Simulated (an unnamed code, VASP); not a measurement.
**H (H2) in two plane-wave programs**

One calculation is typed for both programs; each brings its own data sets. How far apart do they land? The cell is taken from a series of runs on this material, whose earlier steps may have relaxed, scaled, displaced or heated it; both programs get it as it stands.

Calculated with the unnamed code; plane waves, with VASP 6.6.1 beside it; PBE with D3(BJ).

**1. Starting point**

The cell holds 2 atoms: 2 H. Its edges and angles: a = 11.000 Å, b = 11.300 Å, c = 11.600 Å, α = 90.0°, β = 90.0°, γ = 90.0°. As first built, before any earlier steps moved the atoms or strained the cell (in the runner's words): one molecule of H2 in a box of 11 x 11.3 x 11.6 A, bonds from typed starting values. Vacuum lies along a, b and c.

Structure file:

```cif
data_structure
_symmetry_space_group_name_H-M 'P 1'
_symmetry_Int_Tables_number 1
_cell_length_a 11.0000
_cell_length_b 11.3000
_cell_length_c 11.6000
_cell_angle_alpha 90.000
_cell_angle_beta 90.000
_cell_angle_gamma 90.000
_cell_volume 1441.88
loop_
_atom_site_label
_atom_site_type_symbol
_atom_site_fract_x
_atom_site_fract_y
_atom_site_fract_z
_atom_site_occupancy
H1 H 0.50306 0.49886 0.46535 1
H2 H 0.49794 0.50159 0.52977 1
```

**2. The unnamed code: single point, PBE with D3(BJ)**

The unnamed code runs on its default PAW (the set named soft_2) files.

A single point takes one fixed geometry, so differences don't come from the geometry; what else differs is listed under the comparison.

input.yaml

```yaml
crystal:
  lattice:
    - [11.0, 0.0, 0.0]
    - [0.0, 11.3, 0.0]
    - [0.0, 0.0, 11.6]
  atoms:
    - { symbol: H, position: [0.50306, 0.49886, 0.46535] }
    - { symbol: H, position: [0.49794, 0.50159, 0.52977] }
kpoints:
  mp_grid: { grid: [1, 1, 1] }
hamiltonian:
  xc: pbe
  dispersion: d3bj
scf:
  occupations: { method: fermi_dirac, width: 0.01 }
output:
  forces: true
  populations: true
  dos:
    method: { smearing: { sigma: 0.08 } }
    de: 0.1
    projected: { site_lists: { H: [H] } }
  eigenvalues: true
```

The run is started by

```sh
$ dft run input.yaml --threads 6 --pin off --max-ram 76800MiB --backend cuda --events-out ev --progress --plain --runs-dir out
```

Numbers of over 12 decimals in the logs are rounded to 6 here.

The log of the run:

```text
Engine: dft, x86_64-unknown-linux-gnu
Pseudopotentials: kind: paw
Pseudopotential: H, paw, valence charge 1, recommended cutoff 420 eV (normal), H.paw
Functional definition: PBE
  parameter kappa = 0.804
  parameter beta = 0.066725
  exchange = pbe_x(kappa = kappa, mu = beta*pi^2/3)
  correlation = pbe_c(beta = beta)
device memory: the entry about to start is reckoned to put 1.5 GiB on a device that reports 70.1 GiB free
GPU FFT provider: cuFFT
GPU libraries: cuBLAS 13.8.2, cuFFT 12.4.0, cuSOLVER 12.3.4
Crystal: 2 atoms, lattice volume = 1441.880 Å³
Basis set: ecut = 420 eV, 28211 PW (Γ), exchange–correlation on 150×160×160 points (8 copies of the dense FFT grid, shifted against one another)
Bands: 5, of which v1, the nominal top of the filled ones, is band 1 counted from 1 (0 counted from 0)
Symmetry: 2 space group operations
Space group: P-1 (ITA 2), of the structure as read, at distance tolerance 1.1e-4 Å
k-points: 1
Non-local potential: H, projectors of the file, l = 0: 2, l = 1: 1
PAW form: soft (Blöchl's): semilocal exchange-correlation on the pseudo side does not see the compensation charge
PAW one-centre angular grid: H, 110 points (default); XC on 64 Gauss nodes
Initial density: superposition of atomic densities (neutral atoms: chi_scale 0, normalization atom), corrected by the library's trained network
Initial wavefunctions: pseudopotential atomic-orbital guess
GPU buffer pool allocated for 480000 grid points (all kernels)
GPU transforms: local potential and band sums: pruned to the plane-wave sphere, on 75×75×80
Functional: x = pbe(κ = 0.804, μ = 0.219515), c = pbe(β = 0.066725)
SCF iter   1: F=—  HF=-31.746595 eV  |F-HF|=—  |Δ(HF+E_count)|=         —  Δρ=9.41e-5  dr2=9.61e-5  ethr=1.77e-3  ⟨swp⟩=8.0  Hψ=67  notcnv=0
preconditioner: auto → Resta (q_TF=auto, 0.911 Å⁻¹)  ε∞=1.0  [insulator: Δε(μ)=10.090 eV  Ē_g=10.700 eV  σ=0.010 eV  W_gap=1.00  n_scr=18 (ndim 8)  ℏωp=1.4 eV  f_vac=0.933  D(μ)=0.00/eV (n_scr^D=0)  ε∞_Penn≈1.0  vacuum switching on, ρ_ref=8.3e-3 e/Å³]
SCF iter   2: F=—  HF=-31.746742 eV  |F-HF|=—  |Δ(HF+E_count)|=   1.46e-4  Δρ=2.17e-5  dr2=4.60e-6  ethr=4.81e-6  ⟨swp⟩=4.0  Hψ=24  notcnv=0
SCF iter   3: F=—  HF=-31.746896 eV  |F-HF|=—  |Δ(HF+E_count)|=   1.54e-4  Δρ=6.33e-6  dr2=2.88e-7  ethr=2.30e-7  ⟨swp⟩=4.0  Hψ=18  notcnv=0
iter 4 did not close the SCF: its close was put off for the readings that it lacked (scf_convergence_deferred on its scf_iter line)
SCF iter   4: F=-31.746924 eV  HF=-31.746924 eV  |F-HF|=7.49e-9  |Δ(HF+E_count)|=   2.86e-5  Δρ=1.37e-6  dr2=1.53e-8  ethr=1.44e-8  ⟨swp⟩=4.0  Hψ=18  notcnv=0
iter 5 did not close the SCF: its close was put off for the readings that it lacked (scf_convergence_deferred on its scf_iter line)
SCF iter   5: F=-31.746924 eV  HF=-31.746924 eV  |F-HF|=3.54e-11  |Δ(HF+E_count)|=   9.22e-9  Δρ=1.27e-7  dr2=1.26e-10  ethr=7.65e-10  ⟨swp⟩=2.0  Hψ=6  notcnv=0
SCF iter   6: F=-31.746924 eV  HF=-31.746924 eV  |F-HF|=3.48e-13  |Δ(HF+E_count)|=  4.72e-11  Δρ=7.72e-9  dr2=6.54e-13  ethr=6.31e-12  ⟨swp⟩=4.0  Hψ=35  notcnv=0
SCF 1 converged in 6 iterations: F = -31.746924 eV  dr2 = 6.54e-13
  greatest PAW one-centre occupation: 0.371 electrons in one spin orbital (limit 2), on the H atom at site 1 (counted from 0), in its partial waves of l = 0
SCF converged after 6 iterations
Free energy (F): -31.746924 eV
Harris-Foulkes:  -31.746924 eV  (|F-HF|=3.48e-13)
Internal energy: -31.746924 eV  (E = F + TS)
E sigma→0 (E₀):  -31.746924 eV
Fermi energy:    -5.221398 eV
--- Per-component energies (eV) ---
  E_band       = -20.628434
  E_kinetic    = 26.762813
  E_local      = -83.564904  (includes V_loc(G=0)·N_el)
  E_nonlocal   = 3.380315
  E_hartree    = 28.357631
  E_xc         = -17.518174
  E_vxc        = -22.507363  (∫ρ·V_xc dr)
  E_paw        = -1.141197  (= ΣΔE_a)
  E_vpaw       = -1.412044  (= ΣTr[D̂ρ^β])
  E_aug_tail   = -0.002519  (compensation charges beyond the density's cutoff)
  E_ewald      = 11.981630
  E_disp       = -0.002520  (pairwise vdW)
  E_smearing   = -0.000000  (= −TS)
  E_closure    = -0.000000  (closes the sum)
  Σ components = -31.746924   (vs F -31.746924, Δ=0.00e0)
--- Forces (eV/Å), atoms counted from 1 ---
  atom   1  H      0.00068329    -0.00038445    -0.00915514
  atom   2  H     -0.00068329     0.00038445     0.00915514
  max |Σ_I F_I| component: 0.00e0 eV/Å
--- Band table (eV) ---
  k-point 0: bands = ["-10.3142", "-0.1286", "0.2912", "0.7872", "0.8302"]
--- Löwdin populations: 2 sites ---
  site symbol       q [e]
     0      H      0.9620
     1      H      0.9620
  spilling = 0.037955 (of n_electrons = 2.000000)
```

Elapsed: 1.5 s, on 1 × NVIDIA H100 80GB HBM3 with 6 threads of AMD EPYC 7R13 (Zen 3), shared host; peak memory 1.1 GiB.

The column dr2 measures how far the density is from self-consistency, as an energy; F and HF (Harris–Foulkes) agree once it is small.

**3. VASP: single point, PBE with D3(BJ)**

The same cell, functional, mesh and smearing now go to VASP, with its own data sets.

Lines of VASP's logs that name or quote its potential files are left out.

INCAR

```
SYSTEM = H
PREC = Accurate
ENCUT = 400
EDIFF = 1E-06
NELM = 120
ISMEAR = -1
SIGMA = 0.01
LREAL = .FALSE.
ALGO = Normal
GGA = PE
IVDW = 12
NBANDS = 7
LORBIT = 11
LWAVE = .FALSE.
LCHARG = .FALSE.
ISIF = 2
LASPH = .TRUE.
GGA_COMPAT = .FALSE.
EFERMI = MIDGAP
```

POSCAR

```
H
1.0
   11.0000000000      0.0000000000      0.0000000000
    0.0000000000     11.3000000000      0.0000000000
    0.0000000000      0.0000000000     11.6000000000
H
2
Direct
    0.5030600000      0.4988600000      0.4653500000
    0.4979400000      0.5015900000      0.5297700000
```

KPOINTS

```
Automatic mesh
0
Gamma
1 1 1
0 0 0
```

The projector-augmented-wave data sets are H (PBE family, release 64).

The run is started by

```sh
$ mpirun -np 8 vasp_gam
```

The log of the run:

```text
[banner, memory and clock lines left out]
running    8 mpi-ranks, on    1 nodes
 distrk:  each k-point on    8 cores,    1 groups
 distr:  one band on    1 cores,    8 groups

 POSCAR found type information on POSCAR H
 POSCAR found :  1 types and       2 ions
|                                                                             |
|           W    W    AA    RRRRR   N    N  II  N    N   GGGG   !!!           |
|           W    W   A  A   R    R  NN   N  II  NN   N  G    G  !!!           |
|           W    W  A    A  R    R  N N  N  II  N N  N  G       !!!           |
|           W WW W  AAAAAA  RRRRR   N  N N  II  N  N N  G  GGG   !            |
|           WW  WW  A    A  R   R   N   NN  II  N   NN  G    G                |
|           W    W  A    A  R    R  N    N  II  N    N   GGGG   !!!           |
|                                                                             |
|     For optimal performance we recommend to set                             |
|       NCORE = 2 up to number-of-cores-per-socket                            |
|     NCORE specifies how many cores store one orbital (NPAR=cpu/NCORE).      |
|     This setting can greatly improve the performance of VASP for DFT.       |
|     The default, NCORE=1 might be grossly inefficient on modern             |
|     multi-core architectures or massively parallel machines. Do your        |
|     Unfortunately you need to use the default for GW and RPA                |
|     calculations (for HF NCORE is supported but not extensively tested      |
|     yet).                                                                   |
|                                                                             |

 LDA part: xc-table for (Slater+PW92), standard interpolation
|                                                                             |
|           W    W    AA    RRRRR   N    N  II  N    N   GGGG   !!!           |
|           W    W   A  A   R    R  NN   N  II  NN   N  G    G  !!!           |
|           W    W  A    A  R    R  N N  N  II  N N  N  G       !!!           |
|           W WW W  AAAAAA  RRRRR   N  N N  II  N  N N  G  GGG   !            |
|           WW  WW  A    A  R   R   N   NN  II  N   NN  G    G                |
|           W    W  A    A  R    R  N    N  II  N    N   GGGG   !!!           |
|                                                                             |
|     The number of bands has been changed from the values supplied in        |
|     The orbitals not found in the WAVECAR file will be initialized with     |
|     random numbers, which is usually adequate. For correlated               |
|     calculations, however, you should redo the groundstate calculation.     |
|     I found NBANDS = 7. Now, NBANDS = 8.                                    |
|                                                                             |

 POSCAR, INCAR and KPOINTS ok, starting setup
 FFT: planning ... GRIDC
 FFT: planning ... GRID_SOFT
 FFT: planning ... GRID
 WAVECAR not read
 entering main loop
       N       E                     dE             d eps       ncg     rms          rms(c)
DAV:   1     0.218673591905E+01    0.21867E+01   -0.45205E+02    16   0.103E+02
DAV:   2    -0.686585067234E+01   -0.90526E+01   -0.90526E+01    16   0.281E+01
DAV:   3    -0.743766401506E+01   -0.57181E+00   -0.57181E+00    24   0.110E+01
DAV:   4    -0.743810494591E+01   -0.44093E-03   -0.44093E-03    16   0.361E-01
DAV:   5    -0.743810730863E+01   -0.23627E-05   -0.23627E-05    16   0.295E-02    0.446E+00
DAV:   6    -0.699748430660E+01    0.44062E+00   -0.22103E-01    16   0.134E+00    0.244E+00
DAV:   7    -0.675600073594E+01    0.24148E+00   -0.53098E-01    16   0.211E+00    0.300E-01
DAV:   8    -0.675961942918E+01   -0.36187E-02   -0.65155E-03    16   0.215E-01    0.248E-01
DAV:   9    -0.675556652625E+01    0.40529E-02   -0.48623E-03    16   0.194E-01    0.447E-02
DAV:  10    -0.675769370718E+01   -0.21272E-02   -0.12917E-03    16   0.931E-02    0.341E-02
DAV:  11    -0.675790047196E+01   -0.20676E-03   -0.10955E-05    24   0.160E-02    0.205E-02
DAV:  12    -0.675971506393E+01   -0.18146E-02   -0.54156E-04    24   0.667E-02    0.113E-02
DAV:  13    -0.675992946323E+01   -0.21440E-03   -0.24595E-05    16   0.135E-02    0.848E-03
DAV:  14    -0.676004027273E+01   -0.11081E-03   -0.12624E-05    16   0.947E-03    0.228E-03
DAV:  15    -0.676009496525E+01   -0.54693E-04   -0.22721E-06    16   0.381E-03    0.102E-03
DAV:  16    -0.676010594455E+01   -0.10979E-04   -0.40584E-07    16   0.183E-03    0.747E-04
DAV:  17    -0.676011364122E+01   -0.76967E-05   -0.30991E-07    16   0.145E-03    0.268E-04
DAV:  18    -0.676011441897E+01   -0.77775E-06   -0.13088E-08    16   0.304E-04
   1 F= -.67626348E+01 E0= -.67626348E+01  d E =0.000000E+00
```

From OUTCAR (step 3):

```text
ion  position               nearest neighbor table
   1  0.503  0.499  0.465-   2 0.75
   2  0.498  0.502  0.530-   1 0.75

  LATTYP: Found a simple orthorhombic cell.
 ALAT       =    11.0000000000
 B/A-ratio  =     1.0272727273
 C/A-ratio  =     1.0545454545

 Subroutine GETGRP returns: Found  2 space group operations
 (whereof  1 operations were pure point group operations)

The static configuration has the point symmetry C_1 .
 The point group associated with its full space group is S_2 .

 Found      1 irreducible k-points:

   k-points           NKPTS =      1   k-points in BZ     NKDIM =      1   number of bands    NBANDS=      8

   dimension x,y,z NGX =    72 NGY =   80 NGZ =   80
   dimension x,y,z NGXF=   144 NGYF=  160 NGZF=  160

   ENCUT  =  400.0 eV  29.40 Ry    5.42 a.u.  17.94 18.43 18.92*2*pi/ulx,y,z

   NELECT =       2.0000    total number of electrons

 k-points in reciprocal lattice and weights: Automatic mesh
   0.00000000  0.00000000  0.00000000       1.000

 average (electrostatic) potential at core
       1 -41.5700       2 -41.5701

 E-fermi :  -4.5873

 k-point     1 :       0.0000    0.0000    0.0000
  band No.  band energies     occupation
      1     -10.3105      2.00000
      2      -0.1408      0.00000
      3       0.2923      0.00000
      4       0.7856      0.00000
      5       0.8298      0.00000
      6       0.9846      0.00000
    ...

 Edisp (eV)   -0.00252

  Total      -0.12194    -0.11953    -0.13882     0.00004    -0.00070     0.00143
  in kB      -0.13550    -0.13282    -0.15425     0.00004    -0.00077     0.00159
  external pressure =       -0.14 kB  Pullay stress =        0.00 kB

  energy-cutoff  :      400.00
  volume of cell :     1441.88
      direct lattice vectors                 reciprocal lattice vectors
    11.000000000  0.000000000  0.000000000     0.090909091  0.000000000  0.000000000
     0.000000000 11.300000000  0.000000000     0.000000000  0.088495575  0.000000000
     0.000000000  0.000000000 11.600000000     0.000000000  0.000000000  0.086206897

 POSITION                                       TOTAL-FORCE (eV/Angst)
 -----------------------------------------------------------------------------------
      5.53366      5.63712      5.39806         0.002041     -0.000642     -0.022529
      5.47734      5.66797      6.14533        -0.002041      0.000642      0.022529
 -----------------------------------------------------------------------------------
    total drift:                               -0.000003      0.000001     -0.000001

  FREE ENERGIE OF THE ION-ELECTRON SYSTEM (eV)
  ---------------------------------------------------
  free  energy   TOTEN  =        -6.7626347599 eV

  energy  without entropy=       -6.7626347599  energy(sigma->0) =       -6.76263476

 total charge
# of ion       s       p       d       tot
------------------------------------------
    1        0.610   0.027   0.000   0.637
    2        0.610   0.027   0.000   0.637
--------------------------------------------------
tot          1.220   0.054   0.000   1.274
```

**4. Comparison**

Known differences besides the potentials themselves: the cutoff is 420 eV in the unnamed code and 400 eV in VASP. Total energies have different zeros and are not compared.

Both answers:

```csv
quantity,unnamed code,VASP,difference
gap on the k mesh (eV),10.186,10.170,+0.016
```

The largest component of a force difference here is 13 meV/Å.

**5. Results**

| Quantity | Value |
| --- | --- |
| difference in gap on the k mesh (single point, PBE with D3(BJ)) | 0.016 eV |
| r.m.s. force difference (single point, PBE with D3(BJ)) | 7.8 meV/Å |

In words: The r.m.s. force difference is 7.8 meV/Å (single point, PBE with D3(BJ)), within the 12 meV/Å picked in this series as the mark of a large difference. How closely two codes agree says nothing of how well the functional describes the real material.

[Lines on the potential files, build, host, timing and source positions are cut from VASP's logs without a mark.]

[Logs are printed without paths, hosts, clocks, repeated set-up lines and the standing remarks that a program may print on its own settings, such as how far it seeks lower states.]

[Hosts, paths, dates, database ids (printed as entryN), source tags and the programs' standing remarks are cut or masked in the printed files.]

[VASP runs that did not converge can be left out without a line of their own.]
